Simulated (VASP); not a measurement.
Here is the system:

```xyz
72
Lattice="10.8297 0.0000 0.0000 0.0000 11.0819 0.0000 0.0000 0.0000 13.2305" Properties=species:S:1:pos:R:3 pbc="T T T"
Ge     9.4328     0.9235     1.6666
Ge     1.3969     2.7705     2.7435
Ge     6.8118     2.7705     3.8717
Ge     4.0180     0.9235     0.5385
Ge     9.4328     0.9235     6.0768
Ge     1.3969     2.7705     7.1537
Ge     6.8118     2.7705     8.2819
Ge     4.0180     0.9235     4.9486
Ge     9.4328     0.9235    10.4869
Ge     1.3969     2.7705    11.5638
Ge     6.8118     2.7705    12.6920
Ge     4.0180     0.9235     9.3588
Ge     9.4328     4.6175     1.6666
Ge     1.3969     6.4644     2.7435
Ge     6.8118     6.4644     3.8717
Ge     4.0180     4.6175     0.5385
Ge     9.4328     4.6175     6.0768
Ge     1.3969     6.4644     7.1537
Ge     6.8118     6.4644     8.2819
Ge     4.0180     4.6175     4.9486
Ge     9.4328     4.6175    10.4869
Ge     1.3969     6.4644    11.5638
Ge     6.8118     6.4644    12.6920
Ge     4.0180     4.6175     9.3588
Ge     9.4328     8.3114     1.6666
Ge     1.3969    10.1584     2.7435
Ge     6.8118    10.1584     3.8717
Ge     4.0180     8.3114     0.5385
Ge     9.4328     8.3114     6.0768
Ge     1.3969    10.1584     7.1537
Ge     6.8118    10.1584     8.2819
Ge     4.0180     8.3114     4.9486
Ge     9.4328     8.3114    10.4869
Ge     1.3969    10.1584    11.5638
Ge     6.8118    10.1584    12.6920
Ge     4.0180     8.3114     9.3588
S      7.0587     0.9235     2.2738
S      3.7711     2.7705     2.1364
S      9.1859     2.7705     0.0687
S      1.6438     0.9235     4.3414
S      7.0587     0.9235     6.6839
S      3.7711     2.7705     6.5465
S      9.1859     2.7705     4.4789
S      1.6438     0.9235     8.7516
S      7.0587     0.9235    11.0941
S      3.7711     2.7705    10.9567
S      9.1859     2.7705     8.8890
S      1.6438     0.9235    13.1618
S      7.0587     4.6175     2.2738
S      3.7711     6.4644     2.1364
S      9.1859     6.4644     0.0687
S      1.6438     4.6175     4.3414
S      7.0587     4.6175     6.6839
S      3.7711     6.4644     6.5465
S      9.1859     6.4644     4.4789
S      1.6438     4.6175     8.7516
S      7.0587     4.6175    11.0941
S      3.7711     6.4644    10.9567
S      9.1859     6.4644     8.8890
S      1.6438     4.6175    13.1618
S      7.0587     8.3114     2.2738
S      3.7711    10.1584     2.1364
S      9.1859    10.1584     0.0687
S      1.6438     8.3114     4.3414
S      7.0587     8.3114     6.6839
S      3.7711    10.1584     6.5465
S      9.1859    10.1584     4.4789
S      1.6438     8.3114     8.7516
S      7.0587     8.3114    11.0941
S      3.7711    10.1584    10.9567
S      9.1859    10.1584     8.8890
S      1.6438     8.3114    13.1618
```

Level of theory: PBE GGA, VASP's PBE PAW potentials (set 64) (plane waves; VASP). Settings: PREC = Normal, LREAL = Auto, 400 eV cut-off, 1×1×1 Γ-centred mesh, Gaussian smearing of 0.050 eV, potentials Ge S.

The supercell is sampled at Γ alone, which is coarse: total energies, pressure and levels can be off, energies of defects by several tenths of an eV.

Give the stress tensor in GPa (positive for a compressed cell).

```
1.25  0.00  0.00
0.00  2.77  0.00
0.00  0.00  0.37
```
The pressure is its mean diagonal, 1.47 GPa.

The cell is a supercell, built from a database entry that may be metastable or hypothetical.
